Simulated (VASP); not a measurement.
Computed with PBE GGA, VASP's PBE PAW potentials (set 64) (plane waves; VASP 6.6.1).

A VASP calculation is set up with these files.

POSCAR:
```
Mg32O31
1
    8.4869590160     0.0000000000     0.0000000000
    0.0000000000     8.4869590160     0.0000000000
    0.0000000000     0.0000000000     8.4869590160
Mg O
32 31
Direct
  0.5002103714   0.0015962792   0.9995935728
  0.7503296075   0.2497688240   0.0013929071
  0.7504309815   0.9984237057   0.2498879204
  0.0000566917   0.0001011390   0.0001694670
  0.2495589009   0.2511194291   0.9999356224
  0.4960965256   0.5039641013   0.0016739147
  0.7489629527   0.7504891482   0.9992778112
  0.2495674260   0.0012891230   0.2500910917
  0.5036519082   0.2514433086   0.2542273413
  0.7467924783   0.4956858597   0.2539083808
  0.4998368595   0.9980497610   0.5005938829
  0.7490907751   0.2502307588   0.4994642756
  0.7501393183   0.9997891990   0.7497709322
  0.9982603736   0.4999436876   0.0000126987
  0.2509807718   0.7491620126   0.0006266808
  0.0014590982   0.2498706346   0.2502072976
  0.2532295279   0.5038007549   0.2459978108
  0.4963414715   0.7481364285   0.2457763194
  0.9999076717   0.9993689226   0.4997157351
  0.2510885580   0.2490889083   0.5006751883
  0.5038845331   0.4956158793   0.4983276112
  0.7503655678   0.7483873560   0.4999304054
  0.2499004863   0.9996196353   0.7500572764
  0.4996972575   0.2493365398   0.7516495761
  0.7503106216   0.4998844905   0.7515021718
  0.9985146710   0.7495485927   0.2497105407
  0.0016363811   0.4994785678   0.4997969598
  0.2495917808   0.7497386042   0.4985797677
  0.9999244973   0.2498710943   0.7502804437
  0.2494434992   0.4996072080   0.7484824575
  0.5002196010   0.7502349446   0.7484182627
  0.0000130117   0.7495001353   0.7496352808
  0.7585995134   0.2412095462   0.2480406700
  0.0000056133   0.4997033316   0.2500018562
  0.0012728460   0.2492310015   0.5004531098
  0.2506865103   0.2502157154   0.2502446683
  0.7493251191   0.7492404852   0.2497408487
  0.9998848286   0.9997686157   0.2499294841
  0.4975329180   0.2406110244   0.5092776087
  0.7584629303   0.5017509205   0.5087023741
  0.0000472755   0.7499101470   0.5002069641
  0.7502918922   0.2495411760   0.7515305468
  0.9998497409   0.4996613651   0.7500090134
  0.9999094290   0.2494906825   0.9997731320
  0.2413722709   0.7583950626   0.2520665078
  0.5000654189   0.9997926340   0.2500598092
  0.2506590764   0.4994946681   0.4994399819
  0.4999713337   0.7491523466   0.4994066149
  0.7503548389   0.9982587588   0.5002111710
  0.2491504772   0.2490112711   0.7501697382
  0.4999685898   0.4997616712   0.7500952941
  0.7507429036   0.7504092187   0.7497365548
  0.9999574500   0.9997117735   0.7499520971
  0.4999025355   0.2504187751   0.0007477030
  0.7492465820   0.4999361402   0.0006617897
  0.9986213116   0.7502303646   0.9994223938
  0.2492306585   0.9994665871   0.5006401664
  0.2495666457   0.7499679722   0.7484454938
  0.5000823118   0.9997454338   0.7499875157
  0.2411988405   0.4976072777   0.9911720406
  0.5026063173   0.7591114303   0.9908387667
  0.7507480999   0.0001285764   0.9993163692
  0.2495865432   0.0012299936   0.9997531112
```

### INCAR
```
NELECT=252.0
LREAL=Auto   # projection in real space or not
ISYM=0
SIGMA=0.05   # width (eV)
MAGMOM=63*0.0317
SYSTEM=Mg32O31
ISMEAR=0   # Gaussian
NUPDOWN=2
ALGO=Fast   # Davidson, then RMM-DIIS
ISPIN=2
NELMIN=4
GGA=PE
NELM=100   # most electronic steps
PREC=Normal
LHYPERFINE=.TRUE.
ENCUT=400   # plane-wave cut-off (eV)
LASPH=.TRUE.
LWAVE=.TRUE.
LCHARG=.FALSE.
LORBIT=11   # lm-projected
EDIFF=1E-6
```

**KPOINTS**
```
Automatic mesh
0
Gamma
1 1 1
0 0 0
```

POTCAR, in this order: Mg O (PBE.64 set). Program: vasp_gam. Read from the step before: WAVECAR.

The run wrote:

### OSZICAR
```
       N       E                     dE             d eps       ncg     rms          rms(c)
DAV:   1    -0.352991097616E+03   -0.35299E+03   -0.37433E-06   584   0.106E-02    0.269E-03
RMM:   2    -0.352991097375E+03    0.24111E-06   -0.11687E-06   384   0.263E-03    0.144E-03
RMM:   3    -0.352991097379E+03   -0.41982E-08   -0.12505E-06   460   0.209E-03    0.132E-03
RMM:   4    -0.352991097341E+03    0.38221E-07   -0.90965E-08   210   0.698E-04
   1 F= -.35299110E+03 E0= -.35299110E+03  d E =-.124197E-12  mag=     2.0000
```

**OUTCAR**
```
------------------------ aborting loop because EDIFF is reached ----------------------------------------
  FORCE on cell =-STRESS in cart. coord.  units (eV):
  Direction    XX          YY          ZZ          XY          YZ          ZX
  --------------------------------------------------------------------------------------
  Total       15.0339507     15.2591968     15.2614678     -2.0378122     -2.1930428      2.0603429
  in kB       39.4028276     39.9931803     39.9991324     -5.3409490     -5.7477964      5.4000002
  external PRESSURE =      39.7983801 kB  Pullay stress =       0.0000000 kB
  volume of cell :      611.30
      direct lattice vectors                 reciprocal lattice vectors
     8.486959016  0.000000000  0.000000000     0.117827834  0.000000000  0.000000000
     0.000000000  8.486959016  0.000000000     0.000000000  0.117827834  0.000000000
     0.000000000  0.000000000  8.486959016     0.000000000  0.000000000  0.117827834
 POSITION                                       TOTAL-FORCE (eV/Angst)
 -----------------------------------------------------------------------------------
      4.24526      0.01355      8.48351        -0.003698      0.010167     -0.000553
      6.36802      2.11978      0.01182        -0.005786     -0.015061     -0.014972
      6.36888      8.47358      2.12079        -0.003302     -0.008462     -0.002018
      0.00048      0.00086      0.00144        -0.011538     -0.014427     -0.012786
      2.11800      2.13124      8.48641         0.002690     -0.007700     -0.007414
      4.21035      4.27712      0.01421         0.000512      0.000691      0.022733
      6.35642      6.36937      8.48083        -0.001238     -0.010532      0.016635
      2.11807      0.01094      2.12251         0.001922     -0.005475      0.001598
      4.27447      2.13399      2.15762         0.005577      0.019769     -0.002788
      6.33800      4.20687      2.15491         0.021887      0.011964      0.000587
      4.24209      8.47041      4.24852         0.000887     -0.014144     -0.013245
      6.35750      2.12370      4.23893         0.000050      0.017053     -0.004525
      6.36640      8.48517      6.36328         0.000918     -0.000544      0.020397
      8.47219      4.24300      0.00011         0.002501     -0.005755     -0.012760
      2.13006      6.35811      0.00532        -0.009124     -0.006430      0.001232
      0.01238      2.12064      2.12350         0.005828     -0.016880     -0.006175
      2.14915      4.27574      2.08777        -0.022598     -0.010794      0.004156
      4.21243      6.34940      2.08589        -0.006259     -0.019547      0.004559
      8.48618      8.48160      4.24107         0.012388      0.012866      0.013804
      2.13098      2.11401      4.24921        -0.005024      0.009939     -0.014452
      4.27645      4.20627      4.22929        -0.003109     -0.001983     -0.018120
      6.36832      6.35153      4.24289        -0.006264      0.005350      0.012372
      2.12090      8.48373      6.36571        -0.005691      0.001067     -0.007313
      4.24091      2.11611      6.37922         0.013178      0.004478      0.007860
      6.36786      4.24250      6.37797         0.001260     -0.008198     -0.005342
      8.47435      6.36139      2.11928        -0.005608      0.023770      0.006000
      0.01389      4.23905      4.24176        -0.007071      0.001810      0.023301
      2.11828      6.36300      4.23143         0.010316      0.014513      0.014514
      8.48632      2.12065      6.36760        -0.000375     -0.008096     -0.009824
      2.11702      4.24015      6.35234         0.007514      0.005443      0.003273
      4.24534      6.36721      6.35180        -0.009861     -0.007267     -0.007741
      0.00011      6.36098      6.36212        -0.003539      0.009996      0.011572
      6.43820      2.04714      2.10511        -0.005266      0.003361     -0.008381
      0.00005      4.24096      2.12176        -0.000766      0.001483     -0.002623
      0.01080      2.11521      4.24733         0.004642      0.006384     -0.003757
      2.12757      2.12357      2.12382        -0.021246     -0.000817     -0.010742
      6.35949      6.35877      2.11954         0.018730      0.004881      0.011395
      8.48598      8.48500      2.12114         0.007579     -0.003647      0.003962
      4.22254      2.04206      4.32222         0.007656     -0.000615     -0.000081
      6.43704      4.25834      4.31734         0.009448      0.012302     -0.000889
      0.00040      6.36446      4.24524        -0.006623      0.009476      0.006290
      6.36770      2.11785      6.37821         0.002267     -0.009079     -0.000079
      8.48568      4.24061      6.36530         0.003912      0.002900     -0.005910
      8.48619      2.11742      8.48503         0.003101     -0.007172     -0.009339
      2.04852      6.43647      2.13928         0.000955     -0.001863      0.003147
      4.24403      8.48520      2.12225        -0.004245      0.000211     -0.001043
      2.12733      4.23919      4.23873        -0.015401      0.009451      0.002469
      4.24324      6.35803      4.23844         0.002568      0.007883      0.002085
      6.36823      8.47218      4.24527         0.001980     -0.001753      0.005502
      2.11453      2.11335      6.36666         0.012567      0.010803      0.002990
      4.24321      4.24146      6.36603        -0.003508      0.000244     -0.002762
      6.37152      6.36869      6.36298        -0.007239     -0.009061     -0.000598
      8.48660      8.48451      6.36481         0.001024     -0.000427     -0.001097
      4.24265      2.12529      0.00635         0.001120     -0.008796     -0.010695
      6.35883      4.24294      0.00562         0.017258     -0.005083     -0.009238
      8.47526      6.36717      8.48206         0.000466     -0.004645      0.010562
      2.11521      8.48243      4.24891         0.010253      0.003335     -0.008131
      2.11806      6.36495      6.35203         0.004500      0.006648      0.003105
      4.24418      8.48480      6.36511        -0.008528      0.001623      0.001901
      2.04704      4.22317      8.41204         0.004923     -0.005615      0.003557
      4.26560      6.44255      8.40921        -0.015388     -0.007875     -0.008940
      6.37157      0.00109      8.48116        -0.008726     -0.004595      0.008427
      2.11823      0.01044      8.48486         0.004643      0.002481     -0.005655
 -----------------------------------------------------------------------------------
    total drift:                                0.000352     -0.010274     -0.000126
  FREE ENERGIE OF THE ION-ELECTRON SYSTEM (eV)
  ---------------------------------------------------
  free  energy   TOTEN  =      -352.9910973406 eV

  energy  without entropy=     -352.9910973406  energy(sigma->0) =     -352.99109734

 total charge

# of ion       s       p       d       tot
------------------------------------------
    1        0.156   0.179   0.078   0.413
    2        0.155   0.176   0.077   0.407
    3        0.156   0.179   0.078   0.413
    4        0.156   0.175   0.076   0.407
    5        0.155   0.176   0.077   0.407
    6        0.168   0.170   0.063   0.401
    7        0.155   0.176   0.077   0.407
    8        0.156   0.178   0.078   0.413
    9        0.168   0.170   0.063   0.401
   10        0.167   0.169   0.063   0.399
   11        0.156   0.179   0.078   0.413
   12        0.155   0.169   0.072   0.396
   13        0.156   0.175   0.076   0.407
   14        0.156   0.179   0.078   0.413
   15        0.155   0.169   0.072   0.395
   16        0.156   0.178   0.078   0.413
   17        0.167   0.169   0.062   0.399
   18        0.168   0.170   0.063   0.401
   19        0.156   0.175   0.076   0.407
   20        0.155   0.176   0.077   0.407
   21        0.168   0.170   0.063   0.401
...
```
(Selected blocks of OUTCAR.)

File OUTCAR:
```
 val. band max:        8.7008717794   @ k =   0.0000   0.0000   0.0000

 cond. band min:       7.9845935528   @ k =   0.0000   0.0000   0.0000


 Fermi energy:         8.9553229723

 spin component 1

 k-point     1 :       0.0000    0.0000    0.0000
  band No.  band energies     occupation
      1     -14.2435      1.00000
      2     -13.5587      1.00000
      3     -13.5583      1.00000
      4     -13.5536      1.00000
      5     -13.5528      1.00000
      6     -13.5110      1.00000
      7     -13.4260      1.00000
      8     -13.1285      1.00000
      9     -13.1278      1.00000
     10     -13.1141      1.00000
     11     -13.1126      1.00000
     12     -13.1112      1.00000
     13     -13.0885      1.00000
     14     -13.0869      1.00000
     15     -13.0865      1.00000
     16     -13.0804      1.00000
     17     -13.0792      1.00000
     18     -13.0521      1.00000
     19     -13.0322      1.00000
     20     -13.0280      1.00000
     21     -13.0259      1.00000
     22     -13.0163      1.00000
     23     -12.8147      1.00000
     24     -12.7730      1.00000
     25     -12.7716      1.00000
     26     -12.7607      1.00000
     27     -12.7483      1.00000
     28     -12.7179      1.00000
     29     -12.7159      1.00000
     30     -12.7151      1.00000
     31     -12.7127      1.00000
     32      -1.6663      1.00000
     33      -1.6028      1.00000
     34      -1.6024      1.00000
     35      -1.5931      1.00000
     36      -1.0973      1.00000
     37      -1.0964      1.00000
     38      -1.0860      1.00000
     39      -0.8734      1.00000
     40      -0.6054      1.00000
     41      -0.5944      1.00000
     42      -0.5938      1.00000
     43      -0.5485      1.00000
     44      -0.5468      1.00000
     45      -0.5467      1.00000
     46      -0.5280      1.00000
     47      -0.5274      1.00000
     48      -0.4588      1.00000
     49      -0.3994      1.00000
...
```

At this cut-off the stress carries a Pulay error, which pulls relaxed volumes low. The cell is charged, with a uniform compensating background.  The supercell is sampled at Γ alone, which is coarse: total energies, pressure and levels can be off, energies of defects by several tenths of an eV.

The cell is a supercell with a defect, built from MgO (rock salt): vac_O, charge -2. NUPDOWN = 2 holds it in a triplet, which need not be its ground state. The printed valence band maximum is the highest filled spin-up level and the conduction band minimum the lowest empty spin-down level, so the first lies above the second and their difference is no band gap of MgO.
